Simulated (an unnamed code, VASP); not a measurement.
# Cross-check of Pd (Pd(100) film of 4 layers) between VASP and the unnamed code

Aim: how closely do two programs agree when they are given the same cell, functional and k mesh? The cell is taken from a series of runs on this material, whose earlier steps may have relaxed, scaled, displaced or heated it; both programs get it as it stands.

Main program and level: unnamed code; plane waves, with VASP 6.6.1 beside it; PBE.

**1. Set-up**

The cell holds 4 atoms: 4 Pd. Its edges and angles: a = 2.710 Å, b = 2.710 Å, c = 35.470 Å, α = 90.0°, β = 90.0°, γ = 90.0°. It derives from Pd. Vacuum lies along c.

**2. VASP: zone-centre phonons, PBE**

Second derivatives magnify differences that forces hide, and they need a tight electronic threshold.

Lines of VASP's logs that name or quote its potential files are left out.

Contents of INCAR:

```
SYSTEM = Pd
PREC = Accurate
ENCUT = 500
EDIFF = 1E-08
NELM = 120
ISMEAR = 1
SIGMA = 0.2
LREAL = .FALSE.
ALGO = Normal
GGA = PE
NBANDS = 26
LASPH = .TRUE.
LORBIT = 11
LWAVE = .FALSE.
LCHARG = .FALSE.
ISIF = 2
IBRION = 8
GGA_COMPAT = .FALSE.
NELMDL = -8
KPAR = 2
```

Contents of POSCAR:

```
Pd
1.0
    2.7099735024      0.0000000000      0.0000000000
    0.0000000000      2.7099735024      0.0000000000
    0.0000000000      0.0000000000     35.4699997778
Pd
4
Direct
    0.0000000000      1.0000000000      0.1514958401
    0.5000000000      0.5000000000      0.2085052597
    0.0000000000      1.0000000000      0.2661211882
    0.5000000000      0.5000000000      0.3231306078
```

Contents of KPOINTS:

```
Automatic mesh
0
Gamma
6 6 1
0 0 0
```

PAW data sets: Pd (PBE family, release 64).

Started as:

```sh
> mpirun -np 2 vasp_std
```

Numbers of over 12 decimals in the logs are rounded to 6 here.

What it wrote:

```text
[banner, memory and clock lines left out]
running    2 mpi-ranks, on    1 nodes
 distrk:  each k-point on    1 cores,    2 groups
 distr:  one band on    1 cores,    1 groups

 POSCAR found type information on POSCAR Pd
 POSCAR found :  1 types and       4 ions
 LDA part: xc-table for (Slater+PW92), standard interpolation
 POSCAR, INCAR and KPOINTS ok, starting setup
 FFT: planning ... GRIDC
 FFT: planning ... GRID_SOFT
 FFT: planning ... GRID
 WAVECAR not read
 entering main loop
       N       E                     dE             d eps       ncg     rms          rms(c)
DAV:   1     0.262379549259E+03    0.26238E+03   -0.15948E+04   520   0.119E+03
DAV:   2    -0.817050629142E+01   -0.27055E+03   -0.26038E+03   690   0.254E+02
DAV:   3    -0.201478448905E+02   -0.11977E+02   -0.11551E+02   576   0.559E+01
DAV:   4    -0.204337965269E+02   -0.28595E+00   -0.28354E+00   652   0.854E+00
DAV:   5    -0.204411253369E+02   -0.73288E-02   -0.72964E-02   598   0.126E+00
DAV:   6    -0.204414758513E+02   -0.35051E-03   -0.35044E-03   698   0.260E-01
DAV:   7    -0.204414885623E+02   -0.12711E-04   -0.12711E-04   614   0.423E-02
DAV:   8    -0.204414892295E+02   -0.66726E-06   -0.66716E-06   650   0.891E-03    0.129E+01
DAV:   9    -0.195066421762E+02    0.93485E+00   -0.28257E+00   538   0.120E+01    0.633E+00
DAV:  10    -0.195049216445E+02    0.17205E-02   -0.75768E-01   522   0.554E+00    0.300E+00
DAV:  11    -0.199234620576E+02   -0.41854E+00   -0.49231E+00   526   0.189E+01    0.695E+00
DAV:  12    -0.194453080191E+02    0.47815E+00   -0.62870E-01   548   0.979E+00    0.161E+00
DAV:  13    -0.194172791842E+02    0.28029E-01   -0.11613E-01   572   0.278E+00    0.250E-01
DAV:  14    -0.194164533511E+02    0.82583E-03   -0.55377E-03   564   0.513E-01    0.842E-02
[...]
DAV:  25    -0.194166349141E+02   -0.41329E-05   -0.16824E-07   438   0.141E-03    0.471E-04
DAV:  26    -0.194166361463E+02   -0.12321E-05   -0.30357E-08   442   0.532E-04    0.324E-04
DAV:  27    -0.194166370130E+02   -0.86671E-06   -0.18404E-08   392   0.624E-04    0.131E-04
DAV:  28    -0.194166373957E+02   -0.38274E-06   -0.29875E-09   376   0.210E-04    0.154E-04
DAV:  29    -0.194166375272E+02   -0.13146E-06   -0.58641E-10   354   0.168E-04    0.654E-05
DAV:  30    -0.194166375982E+02   -0.71078E-07   -0.26865E-10   340   0.112E-04    0.106E-05
DAV:  31    -0.194166376153E+02   -0.17013E-07    0.31539E-11   332   0.288E-05    0.933E-06
DAV:  32    -0.194166376224E+02   -0.71400E-08    0.30877E-11   332   0.173E-05
   1 F= -.19416638E+02 E0= -.19404497E+02  d E =-.364210E-01
 Linear response reoptimize wavefunctions to high precision
DAV:   1    -0.194166376243E+02   -0.18808E-08    0.61882E-11   330   0.856E-06
DAV:   2    -0.194166376242E+02    0.12369E-09    0.54705E-11   286   0.370E-06
DAV:   3    -0.194166376243E+02   -0.11642E-09    0.55917E-11   288   0.244E-06
 Linear response DOF=           4
 Linear response progress:
  Degree of freedom:   1/  4
       N       E                     dE             d eps       ncg     rms          rms(c)
RMM:   1    -0.243963809727E+00   -0.24396E+00   -0.23059E-01  1325   0.298E+00
RMM:   2    -0.243851367283E+00    0.11244E-03   -0.33918E-03  1259   0.376E-01    0.877E-02
RMM:   3    -0.243644700253E+00    0.20667E-03   -0.94267E-05  1251   0.665E-02    0.517E-02
RMM:   4    -0.244604732310E+00   -0.96003E-03   -0.27555E-04  1342   0.810E-02    0.365E-01
RMM:   5    -0.243450790793E+00    0.11539E-02   -0.16516E-04  1340   0.667E-02    0.140E-02
RMM:   6    -0.243411614325E+00    0.39176E-04   -0.40938E-06  1305   0.128E-02    0.128E-02
RMM:   7    -0.243398649767E+00    0.12965E-04   -0.43974E-06  1319   0.117E-02    0.132E-02
RMM:   8    -0.243373031194E+00    0.25619E-04   -0.24046E-06  1323   0.890E-03    0.736E-03
RMM:   9    -0.243364334005E+00    0.86972E-05   -0.12033E-06  1305   0.601E-03    0.153E-03
RMM:  10    -0.243359883651E+00    0.44504E-05   -0.31082E-08  1314   0.125E-03    0.108E-03
RMM:  11    -0.243357545577E+00    0.23381E-05   -0.24189E-09  1327   0.383E-04    0.418E-04
RMM:  12    -0.243356750748E+00    0.79483E-06   -0.24517E-09  1349   0.128E-04    0.366E-05
RMM:  13    -0.243356645518E+00    0.10523E-06    0.41148E-10  1391   0.408E-05    0.189E-05
RMM:  14    -0.243356666121E+00   -0.20603E-07    0.37179E-09  1397   0.224E-05    0.882E-06
RMM:  15    -0.243356657534E+00    0.85871E-08    0.17374E-09  1343   0.153E-05    0.109E-06
 first order change of Fermi-energy  -0.73128E-03
 force on displaced ion       1 direction 1 :  -1.753   0.000  -0.000
 Linear response progress:
  Degree of freedom:   2/  4
       N       E                     dE             d eps       ncg     rms          rms(c)
RMM:   1    -0.304322884586E+00   -0.30432E+00   -0.24802E-01   853   0.309E+00
RMM:   2    -0.303279465776E+00    0.10434E-02   -0.42242E-03   787   0.418E-01    0.214E-01
RMM:   3    -0.330910999288E+00   -0.27632E-01   -0.47696E-03   841   0.377E-01    0.184E+00
RMM:   4    -0.303937537700E+00    0.26973E-01   -0.30911E-03   836   0.294E-01    0.226E-01
RMM:   5    -0.304043512058E+00   -0.10597E-03   -0.10340E-03   812   0.181E-01    0.286E-01
RMM:   6    -0.303848216503E+00    0.19530E-03   -0.48413E-04   820   0.121E-01    0.134E-01
RMM:   7    -0.303762777169E+00    0.85439E-04   -0.20906E-04   809   0.809E-02    0.524E-02
RMM:   8    -0.303714037986E+00    0.48739E-04   -0.44011E-06   821   0.119E-02    0.176E-02
RMM:   9    -0.303652139871E+00    0.61898E-04   -0.20396E-06   824   0.733E-03    0.809E-03
RMM:  10    -0.303643607781E+00    0.85321E-05   -0.49652E-07   826   0.284E-03    0.892E-04
RMM:  11    -0.303643629787E+00   -0.22006E-07    0.93708E-07   861   0.755E-04    0.630E-04
RMM:  12    -0.303645666383E+00   -0.20366E-05    0.11900E-06   877   0.593E-04    0.616E-04
RMM:  13    -0.303647755388E+00   -0.20890E-05    0.96667E-07   872   0.452E-04    0.221E-04
RMM:  14    -0.303651075250E+00   -0.33199E-05    0.14015E-06   918   0.501E-04    0.672E-05
[...]
RMM:  32    -0.303652045749E+00   -0.60900E-08    0.97167E-07   367   0.808E-05    0.108E-06
RMM:  33    -0.303652030618E+00    0.15131E-07    0.11076E-06   407   0.807E-05    0.130E-06
RMM:  34    -0.303652062157E+00   -0.31539E-07    0.76755E-07   339   0.811E-05    0.118E-06
RMM:  35    -0.303652057164E+00    0.49932E-08    0.83720E-07   340   0.807E-05    0.888E-07
RMM:  36    -0.303652056981E+00    0.18330E-09    0.85136E-07   321   0.809E-05    0.138E-06
RMM:  37    -0.303652035207E+00    0.21773E-07    0.10559E-06   298   0.807E-05    0.134E-06
RMM:  38    -0.303652053728E+00   -0.18521E-07    0.84730E-07   309   0.810E-05    0.113E-06
RMM:  39    -0.303652051999E+00    0.17289E-08    0.89117E-07   309   0.807E-05    0.121E-06
 first order change of Fermi-energy   0.79908E-01
 force on displaced ion       1 direction 3 :   0.000   0.000  -4.769
 Linear response progress:
  Degree of freedom:   3/  4
       N       E                     dE             d eps       ncg     rms          rms(c)
RMM:   1    -0.245356640880E+00   -0.24536E+00   -0.24605E-01  1353   0.307E+00
RMM:   2    -0.243357043741E+00    0.19996E-02   -0.31707E-03  1255   0.381E-01    0.102E-01
RMM:   3    -0.243101453944E+00    0.25559E-03   -0.21348E-04  1220   0.841E-02    0.577E-02
RMM:   4    -0.244235058089E+00   -0.11336E-02   -0.46520E-04  1336   0.104E-01    0.382E-01
RMM:   5    -0.243002931703E+00    0.12321E-02   -0.19257E-04  1335   0.719E-02    0.165E-02
RMM:   6    -0.242950260043E+00    0.52672E-04   -0.10023E-05  1291   0.184E-02    0.151E-02
RMM:   7    -0.242916780835E+00    0.33479E-04   -0.70846E-06  1312   0.151E-02    0.124E-02
RMM:   8    -0.242898119428E+00    0.18661E-04   -0.35910E-06  1313   0.104E-02    0.114E-02
RMM:   9    -0.242887687647E+00    0.10432E-04   -0.14752E-06  1305   0.707E-03    0.136E-03
RMM:  10    -0.242880572787E+00    0.71149E-05   -0.64931E-08  1314   0.116E-03    0.125E-03
RMM:  11    -0.242875507492E+00    0.50653E-05   -0.13765E-07  1323   0.439E-04    0.251E-04
RMM:  12    -0.242874406869E+00    0.11006E-05   -0.36548E-07  1355   0.123E-04    0.301E-05
RMM:  13    -0.242874289081E+00    0.11779E-06   -0.15074E-07  1393   0.456E-05    0.303E-05
RMM:  14    -0.242874299003E+00   -0.99217E-08   -0.39263E-08  1387   0.242E-05    0.860E-06
 first order change of Fermi-energy   0.12019E-03
 force on displaced ion       2 direction 1 :  -3.903   0.000   0.002
 Linear response progress:
  Degree of freedom:   4/  4
       N       E                     dE             d eps       ncg     rms          rms(c)
RMM:   1    -0.304045387138E+00   -0.30405E+00   -0.25895E-01   871   0.313E+00
RMM:   2    -0.298526196055E+00    0.55192E-02   -0.35714E-03   782   0.406E-01    0.177E-01
RMM:   3    -0.299985913899E+00   -0.14597E-02   -0.39665E-04   805   0.120E-01    0.428E-01
RMM:   4    -0.298676324824E+00    0.13096E-02   -0.20931E-04   816   0.770E-02    0.108E-01
RMM:   5    -0.298961167566E+00   -0.28484E-03   -0.28303E-04   821   0.972E-02    0.917E-02
RMM:   6    -0.298912906041E+00    0.48262E-04   -0.12405E-04   801   0.616E-02    0.233E-02
RMM:   7    -0.298890673990E+00    0.22232E-04   -0.74732E-06   803   0.153E-02    0.228E-02
RMM:   8    -0.298853766857E+00    0.36907E-04   -0.45347E-06   811   0.120E-02    0.155E-02
RMM:   9    -0.298811067411E+00    0.42699E-04   -0.14054E-06   817   0.682E-03    0.264E-03
RMM:  10    -0.298809313383E+00    0.17540E-05   -0.42162E-08   821   0.122E-03    0.568E-04
RMM:  11    -0.298806645739E+00    0.26676E-05   -0.29033E-08   848   0.357E-04    0.287E-04
RMM:  12    -0.298804669335E+00    0.19764E-05   -0.10216E-07   868   0.187E-04    0.806E-05
RMM:  13    -0.298804745446E+00   -0.76110E-07   -0.29501E-07   876   0.114E-04    0.427E-05
RMM:  14    -0.298804836276E+00   -0.90830E-07   -0.26537E-07   907   0.120E-04    0.558E-05
RMM:  15    -0.298804888856E+00   -0.52580E-07   -0.28088E-07   898   0.629E-05    0.333E-05
RMM:  16    -0.298804861349E+00    0.27507E-07   -0.58210E-08   901   0.529E-05    0.674E-06
RMM:  17    -0.298804869793E+00   -0.84438E-08   -0.88273E-08   884   0.293E-05    0.514E-06
 first order change of Fermi-energy   0.13381E+00
 force on displaced ion       2 direction 3 :   0.000   0.000  -9.238
 Linear response finished
```

From OUTCAR (step 2):

```text
ion  position               nearest neighbor table
   1  0.000  0.000  0.151-   2 2.79   2 2.79   2 2.79   2 2.79
   2  0.500  0.500  0.209-   1 2.79   1 2.79   1 2.79   1 2.79   3 2.80   3 2.80   3 2.80   3 2.80

  LATTYP: Found a simple tetragonal cell.
 ALAT       =     2.7099735024
 C/A-ratio  =    13.0886887810

 Subroutine GETGRP returns: Found 16 space group operations
 (whereof  8 operations were pure point group operations)

The static configuration has the point symmetry C_4v.
 The point group associated with its full space group is D_4h.

 Found     10 irreducible k-points:

   k-points           NKPTS =     10   k-points in BZ     NKDIM =     10   number of bands    NBANDS=     26

   dimension x,y,z NGX =    20 NGY =   20 NGZ =  270
   dimension x,y,z NGXF=    40 NGYF=   40 NGZF=  540

   ENCUT  =  500.0 eV  36.75 Ry    6.06 a.u.   4.94  4.94 64.67*2*pi/ulx,y,z

   NELECT =      40.0000    total number of electrons

 k-points in reciprocal lattice and weights: Automatic mesh
   0.00000000  0.00000000  0.00000000       0.028
   0.16666667  0.00000000  0.00000000       0.111
   0.33333333  0.00000000  0.00000000       0.111
   0.50000000  0.00000000  0.00000000       0.056
   0.16666667  0.16666667  0.00000000       0.111
   0.33333333  0.16666667  0.00000000       0.222
   0.50000000  0.16666667  0.00000000       0.111
   0.33333333  0.33333333  0.00000000       0.111
   0.50000000  0.33333333  0.00000000       0.111
   0.50000000  0.50000000  0.00000000       0.028

 average (electrostatic) potential at core
       1 -81.5116       2 -81.9594       3 -81.9594       4 -81.5116

  Total        0.0951330      0.0951330     -0.5568432      0.0000000     -0.0000000      0.0000000
  in kB        0.5851276      0.5851276     -3.4249344      0.0000000     -0.0000000      0.0000000
  external PRESSURE =      -0.7515597 kB  Pullay stress =       0.0000000 kB

  energy-cutoff  :      500.00
  volume of cell :      260.49
      direct lattice vectors                 reciprocal lattice vectors
     2.709973502  0.000000000  0.000000000     0.369007298  0.000000000  0.000000000
     0.000000000  2.709973502  0.000000000     0.000000000  0.369007298  0.000000000
     0.000000000  0.000000000 35.469999778     0.000000000  0.000000000  0.028192839

 POSITION                                       TOTAL-FORCE (eV/Angst)
 -----------------------------------------------------------------------------------
      0.00000      0.00000      5.37356        -0.000000     -0.000000      0.071094
      1.35499      1.35499      7.39568        -0.000000     -0.000000      0.053127
      0.00000      0.00000      9.43932         0.000000     -0.000000     -0.053127
      1.35499      1.35499     11.46144         0.000000      0.000000     -0.071094
 -----------------------------------------------------------------------------------
    total drift:                               -0.000000      0.000000     -0.000072

 Eigenvectors and eigenvalues of the dynamical matrix
 ----------------------------------------------------

   1 f  =    6.027519 THz    37.872017 2PiTHz  201.056384 cm-1    24.927803 meV
             X         Y         Z           dx          dy          dz
      0.000000  0.000000  5.373557    -0.000000    0.000000    0.280763
      1.354987  1.354987  7.395682     0.000000   -0.000000   -0.648978
      0.000000  0.000000  9.439318    -0.000000    0.000000    0.648978
      1.354987  1.354987 11.461443     0.000000   -0.000000   -0.280763

   2 f  =    4.644324 THz    29.181146 2PiTHz  154.917962 cm-1    19.207371 meV
             X         Y         Z           dx          dy          dz
      0.000000  0.000000  5.373557    -0.000000    0.000000    0.499375
      1.354987  1.354987  7.395682     0.000000   -0.000000   -0.500624
      0.000000  0.000000  9.439318    -0.000000    0.000000   -0.500624
      1.354987  1.354987 11.461443     0.000000    0.000000    0.499375

   3 f  =    3.964724 THz    24.911097 2PiTHz  132.248966 cm-1    16.396775 meV
             X         Y         Z           dx          dy          dz
      0.000000  0.000000  5.373557     0.063204   -0.261407    0.000000
      1.354987  1.354987  7.395682    -0.153689    0.635650   -0.000000
      0.000000  0.000000  9.439318     0.153689   -0.635650   -0.000000
      1.354987  1.354987 11.461443    -0.063204    0.261407    0.000000

   4 f  =    3.964724 THz    24.911097 2PiTHz  132.248966 cm-1    16.396775 meV
             X         Y         Z           dx          dy          dz
      0.000000  0.000000  5.373557     0.261407    0.063204   -0.000000
      1.354987  1.354987  7.395682    -0.635650   -0.153689   -0.000000
      0.000000  0.000000  9.439318     0.635650    0.153689   -0.000000
      1.354987  1.354987 11.461443    -0.261407   -0.063204    0.000000

   5 f  =    2.896565 THz    18.199655 2PiTHz   96.619009 cm-1    11.979225 meV
             X         Y         Z           dx          dy          dz
      0.000000  0.000000  5.373557     0.304606   -0.395334   -0.000000
      1.354987  1.354987  7.395682    -0.305737    0.396801   -0.000000
      0.000000  0.000000  9.439318    -0.305737    0.396801    0.000000
      1.354987  1.354987 11.461443     0.304606   -0.395334   -0.000000

   6 f  =    2.896565 THz    18.199655 2PiTHz   96.619009 cm-1    11.979225 meV
             X         Y         Z           dx          dy          dz
      0.000000  0.000000  5.373557    -0.395334   -0.304606   -0.000000
      1.354987  1.354987  7.395682     0.396801    0.305737   -0.000000
      0.000000  0.000000  9.439318     0.396801    0.305737    0.000000
      1.354987  1.354987 11.461443    -0.395334   -0.304606    0.000000

   7 f  =    2.536774 THz    15.939018 2PiTHz   84.617656 cm-1    10.491248 meV
             X         Y         Z           dx          dy          dz
      0.000000  0.000000  5.373557    -0.000000   -0.000000    0.648978
      1.354987  1.354987  7.395682     0.000000    0.000000    0.280763
      0.000000  0.000000  9.439318     0.000000    0.000000   -0.280763
      1.354987  1.354987 11.461443    -0.000000    0.000000   -0.648978

   8 f  =    1.367610 THz     8.592947 2PiTHz   45.618561 cm-1     5.655978 meV
             X         Y         Z           dx          dy          dz
      0.000000  0.000000  5.373557    -0.599974   -0.260197   -0.000000
      1.354987  1.354987  7.395682    -0.246735   -0.107004   -0.000000
      0.000000  0.000000  9.439318     0.246735    0.107004    0.000000
      1.354987  1.354987 11.461443     0.599974    0.260197    0.000000

   9 f  =    1.367610 THz     8.592947 2PiTHz   45.618561 cm-1     5.655978 meV
             X         Y         Z           dx          dy          dz
      0.000000  0.000000  5.373557    -0.260197    0.599974   -0.000000
      1.354987  1.354987  7.395682    -0.107004    0.246735   -0.000000
      0.000000  0.000000  9.439318     0.107004   -0.246735    0.000000
      1.354987  1.354987 11.461443     0.260197   -0.599974   -0.000000

  10 f/i=    0.005366 THz     0.033718 2PiTHz    0.179002 cm-1     0.022193 meV
             X         Y         Z           dx          dy          dz
      0.000000  0.000000  5.373557    -0.467302   -0.180431   -0.000000
      1.354987  1.354987  7.395682    -0.465573   -0.179764   -0.000000
      0.000000  0.000000  9.439318    -0.465573   -0.179764   -0.000000
      1.354987  1.354987 11.461443    -0.467302   -0.180431   -0.000000

  11 f/i=    0.005366 THz     0.033718 2PiTHz    0.179002 cm-1     0.022193 meV
             X         Y         Z           dx          dy          dz
      0.000000  0.000000  5.373557     0.180431   -0.467302   -0.000000
      1.354987  1.354987  7.395682     0.179764   -0.465573   -0.000000
      0.000000  0.000000  9.439318     0.179764   -0.465573   -0.000000
      1.354987  1.354987 11.461443     0.180431   -0.467302   -0.000000

  12 f/i=    0.005804 THz     0.036467 2PiTHz    0.193598 cm-1     0.024003 meV
             X         Y         Z           dx          dy          dz
      0.000000  0.000000  5.373557    -0.000000   -0.000000    0.500624
      1.354987  1.354987  7.395682    -0.000000   -0.000000    0.499375
      0.000000  0.000000  9.439318    -0.000000   -0.000000    0.499375
      1.354987  1.354987 11.461443    -0.000000   -0.000000    0.500624

 ELASTIC MODULI CONTR FROM IONIC RELAXATION (kBar)
 Direction    XX          YY          ZZ          XY          YZ          ZX
 --------------------------------------------------------------------------------
 XX        -180.4794   -180.4794   -259.5921      0.0000      0.0000      0.0000
 YY        -180.4794   -180.4794   -259.5921      0.0000      0.0000      0.0000
 ZZ        -259.5921   -259.5921   -373.4000      0.0000      0.0000      0.0000
 XY           0.0000      0.0000      0.0000      0.0000      0.0000      0.0000
 YZ           0.0000      0.0000      0.0000      0.0000    -85.9919     -0.0000
 ZX           0.0000      0.0000      0.0000      0.0000     -0.0000    -48.4671
 --------------------------------------------------------------------------------
```

(Part 1 of 2 ends here.)

[Lines on the potential files, build, host, timing and source positions are cut from VASP's logs without a mark.]

[Logs are printed without paths, hosts, clocks, repeated set-up lines and the standing remarks that a program may print on its own settings, such as how far it seeks lower states.]

[Hosts, paths, dates, database ids (printed as entryN), source tags and the programs' standing remarks are cut or masked in the printed files.]

[VASP runs that did not converge can be left out without a line of their own.]
